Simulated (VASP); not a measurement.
# EuSi2Pt2 (P1) in VASP: single point with PBE

Aim: the single point of EuSi2Pt2 with PBE.

All numbers are computed with VASP 6.6.1; they aren't measurements. Logs are shortened: lines on timing, memory, paths and dates and some standing lists are left out, and cuts for length are marked.

### Step 1. The structure

The typed cell holds 5 atoms: a = 4.360 Å, b = 4.173 Å, c = 5.940 Å, α = 68.10°, β = 69.76°, γ = 89.68°.

The cell was built by a generator and needn't be a form met in nature.

### Step 2. Single point, PBE, collinear spin, twin_end start

INCAR reads:

```
  PREC = Accurate
  ENCUT = 520
  EDIFF = 1E-7
  ISMEAR = -1
  SIGMA = 0.1
  LREAL = False
  LASPH = True
  NELM = 150
  ALGO = Normal
  ISIF = 2
  LWAVE = False
  LCHARG = True
  ISPIN = 2
  MAGMOM = 0.01 0.01 0 0 7.18
  LORBIT = 11
  LMAXMIX = 6
  GGA = PE
  LELF = True
  LVHAR = True
  NBANDS = 34
```

KPOINTS reads:

```
Automatic mesh
0
Gamma
  5 5 4
  0.5 0 0
```

POSCAR reads:

```
EuSi2Pt2
1.0
    0.0120470000      4.3591120000      0.0572530000
    4.1728850000      0.0120470000     -0.0480160000
    2.1509120000      2.1158900000     -5.1163480000
Pt Si Eu
2 2 1
Direct
    0.7503570000      0.2902050000      0.5195270000
    0.2426870000      0.7277870000      0.5396480000
    0.3883690000      0.4062590000      0.2677830000
    0.6458910000      0.5664360000      0.7867390000
    0.9624930000      0.0223300000      0.9874950000
```

Potentials or basis: VASP PAW PBE potentials, release 64 (Pt, Si, Eu).

On the command line:

```
$ cat potpaw_PBE.64/Pt/POTCAR potpaw_PBE.64/Si/POTCAR potpaw_PBE.64/Eu/POTCAR > POTCAR
$ mpirun -np 1 vasp_std > vasp.out
```

OUTCAR:

```text
PREC = Accurate
   ENCUT = 520
   EDIFF = 1E-7
   ISMEAR = -1
   LREAL = False
   LASPH = True
   NELM = 150
   ISIF = 2
   ISPIN = 2
   LORBIT = 11
   GGA = PE

 ion  position               nearest neighbor table
   1  0.750  0.290  0.520-   4 2.22   3 2.46   3 2.61   4 2.79   2 2.86   2 2.89   5 3.05   2 3.17
                             2 3.18   5 3.31   5 3.45
   2  0.243  0.728  0.540-   3 2.39   4 2.45   4 2.59   3 2.63   1 2.86   1 2.89   5 3.03   1 3.17
                             1 3.18   5 3.20   5 3.47
   3  0.388  0.406  0.268-   2 2.39   1 2.46   4 2.50   1 2.61   2 2.63   5 3.10   5 3.27
   4  0.646  0.566  0.787-   1 2.22   2 2.45   3 2.50   2 2.59   5 2.75   1 2.79   5 3.13   5 3.32

   5  0.962  0.022  0.987-   4 2.75   2 3.03   1 3.05   3 3.10   4 3.13   2 3.20   3 3.27   1 3.31
                             4 3.32   1 3.45   2 3.47

  LATTYP: Found a triclinic cell.
 ALAT       =     5.9577761971
 B/A-ratio  =     0.7317335308
 C/A-ratio  =     0.7004591132
 COS(alpha) =     0.0054985959
 COS(beta)  =     0.3325759486
 COS(gamma) =     0.3907499156

  Lattice vectors:

 A1 = (  -2.0340200000,  -2.2552690000,  -5.1255850000)
 A2 = (  -0.0120470000,  -4.3591120000,  -0.0572530000)
 A3 = (  -4.1728850000,  -0.0120470000,   0.0480160000)

Analysis of symmetry for initial positions (statically):
=====================================================================
 Subroutine PRICEL returns:
 Original cell was already a primitive cell.

 Routine SETGRP: Setting up the symmetry group for a
 triclinic supercell.

 Subroutine GETGRP returns: Found  1 space group operations
 (whereof  1 operations were pure point group operations)
 out of a pool of  2 trial point group operations.

The static configuration has the point symmetry C_1 .

Analysis of symmetry for dynamics (positions and initial velocities):
=====================================================================
 Subroutine PRICEL returns:
 Original cell was already a primitive cell.

 Routine SETGRP: Setting up the symmetry group for a
 triclinic supercell.

 Subroutine GETGRP returns: Found  1 space group operations
 (whereof  1 operations were pure point group operations)
 out of a pool of  2 trial point group operations.

The dynamic configuration has the point symmetry C_1 .

Analysis of structural, dynamic, and magnetic symmetry:
=====================================================================
 Subroutine PRICEL returns:
 Original cell was already a primitive cell.

 Routine SETGRP: Setting up the symmetry group for a
 triclinic supercell.

 Subroutine GETGRP returns: Found  1 space group operations
 (whereof  1 operations were pure point group operations)
 out of a pool of  2 trial point group operations.

The overall configuration has the point symmetry C_1 .

 Subroutine INISYM returns: Found  1 space group operations
 (whereof  1 operations are pure point group operations),
 and found     1 'primitive' translations

----------------------------------------------------------------------------------------

                                     Primitive cell

  volume of cell :      93.1210

  direct lattice vectors                    reciprocal lattice vectors
     0.012047000  4.359112000  0.057253000     0.000429118  0.228161667  0.094537742
     4.172885000  0.012047000 -0.048016000     0.240803507 -0.001984329  0.100413133
     2.150912000  2.115890000 -5.116348000    -0.002255095  0.002571799 -0.195336374

  length of vectors
     4.359504612  4.173178631  5.939733141     0.246972296  0.260908152  0.195366319

  position of ions in fractional coordinates (direct lattice)
     0.750357000  0.290205000  0.519527000
     0.242687000  0.727787000  0.539648000
     0.388369000  0.406259000  0.267783000
     0.645891000  0.566436000  0.786739000
     0.962493000  0.022330000  0.987495000

  ion indices of the primitive-cell ions
   primitive index   ion index
                 1           1
                 2           2
                 3           3
                 4           4
                 5           5

----------------------------------------------------------------------------------------

 KPOINTS: Automatic mesh

Automatic generation of k-mesh.
 Grid dimensions read from file:
 generate k-points for:    5    5    4

 Generating k-lattice:

  Cartesian coordinates                     Fractional coordinates (reciprocal lattice)
     0.000085824  0.045632333  0.018907548     0.200000000 -0.000000000 -0.000000000
     0.048160701 -0.000396866  0.020082627     0.000000000  0.200000000 -0.000000000
    -0.000563774  0.000642950 -0.048834094     0.000000000  0.000000000  0.250000000

  Length of vectors
     0.049394459  0.052181630  0.048841580

  Shift w.r.t. Gamma in fractional coordinates (k-lattice)
     0.500000000  0.000000000  0.000000000

 Subroutine IBZKPT returns following result:
 ===========================================

 Found     51 irreducible k-points:

 Following reciprocal coordinates:
            Coordinates               Weight
  0.100000 -0.000000  0.000000      2.000000
  0.300000 -0.000000  0.000000      2.000000
  0.500000 -0.000000  0.000000      1.000000
  0.100000  0.200000  0.000000      2.000000
  0.300000  0.200000  0.000000      2.000000
  0.500000  0.200000  0.000000      2.000000
[... 16 lines left out ...]
 -0.100000  0.200000  0.250000      2.000000
  0.100000  0.400000  0.250000      2.000000
 [... further k-points ...]
   k-points           NKPTS =     51   k-points in BZ     NKDIM =     51   number of bands    NBANDS=     34
   number of dos      NEDOS =    301   number of ions     NIONS =      5
   total plane-waves  NPLWV =  49152
   dimension x,y,z NGX =    32 NGY =   32 NGZ =   48
   dimension x,y,z NGXF=    64 NGYF=   64 NGZF=   96
   ions per type =               2   2   1
   NGX,Y,Z   is equivalent  to a cutoff of  12.20, 12.75, 13.43 a.u.
   NGXF,Y,Z  is equivalent  to a cutoff of  24.41, 25.50, 26.87 a.u.
 SYSTEM =  unknown system
   PREC   = accura    normal or accurate (medium, high low for compatibility)
   ISTART =      0    job   : 0-new  1-cont  2-samecut
   ICHARG =      2    charge: 1-file 2-atom 10-const
   ISPIN  =      2    spin polarized calculation?
   LNONCOLLINEAR =      F non collinear calculations
   LSORBIT =      F    spin-orbit coupling
   LASPH  =      T    aspherical Exc in radial PAW
   ENCUT  =  520.0 eV  38.22 Ry    6.18 a.u.   8.11  7.76 11.04*2*pi/ulx,y,z
   NELM   =    150;   NELMIN=  2; NELMDL= -5     # of ELM steps
   EDIFF  = 0.1E-06   stopping-criterion for ELM
   LREAL  =      F    real-space projection
   EDIFFG = 0.1E-05   stopping-criterion for IOM
   NSW    =      0    number of steps for IOM
   IBRION =     -1    ionic relax: 0-MD 1-quasi-New 2-CG
   NFREE  =      0    steps in history (QN), initial steepest desc. (CG)
   ISIF   =      2    stress and relaxation
   ISYM   =      2    0-nonsym 1-usesym 2-fastsym
   POTIM  = 0.5000    time-step for ionic-motion
   TEBEG  =    0.0;   TEEND  =   0.0 temperature during run
   PSTRESS=    0.0 pullay stress
   NELECT =      45.0000    total number of electrons
   NUPDOWN=      -1.0000    fix difference up-down
   EMIN   =  10.00;   EMAX   =-10.00  energy-range for DOS
   EFERMI =   0.00;   METHOD = LEGACY
   ISMEAR =    -1;   SIGMA  =   0.10  broadening in eV -4-tet -1-fermi 0-gaus
   EFERMI_NEDOS =   21; number of points for ismear=-14 and -15
   IALGO  =     38    algorithm
   IMIX   =      4    mixing-type and parameters
     AMIX     =   0.40;   BMIX     =  1.00
     AMIX_MAG =   1.60;   BMIX_MAG =  1.00
  volume/ion in A,a.u.               =      18.62       125.68
  Fermi-wavevector in a.u.,A,eV,Ry     =   1.284684  2.427701 22.455239  1.650413
  Thomas-Fermi vector in A             =   2.416863
   LORBIT       =     11    0 simple, 1 ext, 2 COOP (PROOUT), +10 PAW based schemes
   GGA     = PE    functional components
   LHFCALC =     F    Hartree Fock is set to
   AEXX    =    0.0000 exact exchange contribution
   IVDW    =     0    specifies the selected vdW correction
   LEPSILON=     F    determine dielectric tensor
   LRPA    =     F    only Hartree local field effects (RPA)
 spin polarized calculation
  energy-cutoff  :      520.00
  volume of cell :       93.12
 maximum number of plane-waves:      2522
   NGX = 17   NGY = 15   NGZ = 23

 number of electron      44.9999997 magnetization       6.7980159

 Free energy of the ion-electron system (eV)
  ---------------------------------------------------
  ext. energy  EPLUGINS =         0.00000000
  ---------------------------------------------------
  free energy    TOTEN  =       -38.22740944 eV

  energy without entropy =      -38.05487307  energy(sigma->0) =      -38.14114126

 E-fermi :   7.5697     XC(G=0): -11.3745

 val. band max:        7.5661491209   @ k =  -0.3000   0.0000   0.2500
 cond. band min:       7.5709624839   @ k =   0.3000  -0.0000   0.0000
 fundamental gap:      0.0048133630
 Fermi energy:         7.5697455049

 spin component 1

 k-point     1 :       0.1000   -0.0000    0.0000
  band No.  band energies     occupation
      1     -33.6040      1.00000
      2     -12.4211      1.00000
      3     -12.3249      1.00000
      4     -12.2845      1.00000
      5      -3.3662      1.00000
      6      -0.6175      1.00000
[... 26 lines left out ...]
     33      11.8944      0.00000
     34      12.8233      0.00000

 k-point     2 :       0.3000   -0.0000    0.0000
  band No.  band energies     occupation
      1     -33.6024      1.00000
      2     -12.4540      1.00000
      3     -12.3518      1.00000
      4     -12.2811      1.00000
      5      -2.6738      1.00000
      6      -0.7239      1.00000
[... 26 lines left out ...]
     33      12.4129      0.00000
     34      13.1505      0.00000
[... 775 lines left out ...]
     33      12.1040      0.00000
     34      12.9113      0.00000

 k-point    24 :       0.1000    0.4000    0.2500
  band No.  band energies     occupation
      1     -33.5995      1.00000
      2     -12.4969      1.00000
      3     -12.3461      1.00000
      4     -12.3088      1.00000
      5      -2.2747      1.00000
      6      -0.6529      1.00000
[... 26 lines left out ...]
     33      12.5058      0.00000
     34      12.9629      0.00000

 [... further k-points ...]

 spin component 2

 k-point     1 :       0.1000   -0.0000    0.0000
  band No.  band energies     occupation
      1     -30.6124      1.00000
      2     -10.3154      1.00000
      3     -10.1939      1.00000
      4     -10.1378      1.00000
      5      -3.3000      1.00000
      6      -0.6066      1.00000
[... 26 lines left out ...]
     33      12.6103      0.00000
     34      13.3539      0.00000

 k-point     2 :       0.3000   -0.0000    0.0000
  band No.  band energies     occupation
      1     -30.6101      1.00000
      2     -10.3585      1.00000
      3     -10.2402      1.00000
      4     -10.1326      1.00000
      5      -2.5843      1.00000
      6      -0.6981      1.00000
[... 26 lines left out ...]
     33      13.0559      0.00000
     34      13.6694      0.00000
[... 775 lines left out ...]
     33      12.7902      0.00000
     34      13.4131      0.00000

 k-point    24 :       0.1000    0.4000    0.2500
  band No.  band energies     occupation
      1     -30.6061      1.00000
      2     -10.4258      1.00000
      3     -10.2224      1.00000
      4     -10.1680      1.00000
      5      -2.1820      1.00000
      6      -0.6354      1.00000
[... 26 lines left out ...]
     33      13.0656      0.00000
     34      13.5152      0.00000

 [... further k-points ...]
[... 5 lines left out ...]
  --------------------------------------------------------------------------------------
  -------------------------------------------------------------------------------------
  Total        3.6184275     -0.9244118      0.3426151     -0.5783618     -1.9535855     -1.6761424
  in kB       62.2561993    -15.9048006      5.8948021     -9.9508991    -33.6120609    -28.8385639
  external PRESSURE =      17.4154003 kB  Pullay stress =       0.0000000 kB

 VOLUME and BASIS-vectors are now :
 -----------------------------------------------------------------------------
  energy-cutoff  :      520.00
  volume of cell :       93.12
      direct lattice vectors                 reciprocal lattice vectors
     0.012047000  4.359112000  0.057253000     0.000429118  0.228161667  0.094537742
     4.172885000  0.012047000 -0.048016000     0.240803507 -0.001984329  0.100413133
     2.150912000  2.115890000 -5.116348000    -0.002255095  0.002571799 -0.195336374

 POSITION                                       TOTAL-FORCE (eV/Angst)
 -----------------------------------------------------------------------------------
      2.33749      4.37365     -2.62906        -2.443359      0.036751      1.526654
      4.20063      2.20850     -2.78208         1.172874      0.324041      0.425961
      2.27593      2.26444     -1.36734        -0.992821     -0.598701     -0.027873
      4.06366      4.48699     -4.01545         3.075203     -1.432024     -0.322755
      2.22879      6.28531     -4.99833        -0.811897      1.669933     -1.601986
 -----------------------------------------------------------------------------------
    total drift:                               -0.000132     -0.000048      0.000013

  FREE ENERGIE OF THE ION-ELECTRON SYSTEM (eV)
  ---------------------------------------------------
  free  energy   TOTEN  =       -38.2274094385 eV

  energy  without entropy=      -38.0548730736  energy(sigma->0) =      -38.14114126

 total charge

# of ion       s       p       d       f       tot
--------------------------------------------------
    1        0.701   0.628   8.171   0.000   9.500
    2        0.685   0.609   8.138   0.000   9.431
    3        0.744   0.830   0.000   0.000   1.575
    4        0.759   0.873   0.000   0.000   1.632
    5        2.041   5.749   0.442   6.503  14.736
--------------------------------------------------
tot          4.932   8.688  16.751   6.503  36.874

 magnetization (x)

# of ion       s       p       d       f       tot
--------------------------------------------------
    1       -0.003   0.001   0.010   0.000   0.008
    2       -0.003   0.003   0.009   0.000   0.008
    3       -0.005  -0.001   0.000   0.000  -0.006
    4       -0.006   0.001   0.000   0.000  -0.005
    5       -0.012  -0.107   0.087   6.457   6.424
--------------------------------------------------
tot         -0.028  -0.103   0.105   6.457   6.430
```

Run time: 16 min. Hardware: 1 thread of Intel Xeon Platinum 8375C at 2.90GHz (Ice Lake), shared host; peak memory 0.45 GiB.

Results:

| Quantity | Value |
| --- | --- |
| Free energy | -38.2274 eV |
| Pressure | 1.7 GPa |
| Largest force | 3.408 eV/Å |
| Band gap on the k mesh | none (metal or under the smearing width) |
| Net moment | 6.80 μB per cell |
| Site moments | Pt +0.01; Si -0.01; Eu +6.42 μB |
| Valence electrons inside the program's atomic spheres | Pt 9.50, 9.43; Si 1.57, 1.63; Eu 14.74 |

Forces on the atoms (eV/Å):
```
Pt  -2.443  0.037  1.527
Pt   1.173  0.324  0.426
Si  -0.993 -0.599 -0.028
Si   3.075 -1.432 -0.323
Eu  -0.812  1.670 -1.602
```

Caveat: without U or exact exchange the f levels are misplaced, which can shift volumes; forces of over 1 eV/Å show positions far from the minimum, so gaps and moduli don't describe the material at rest.
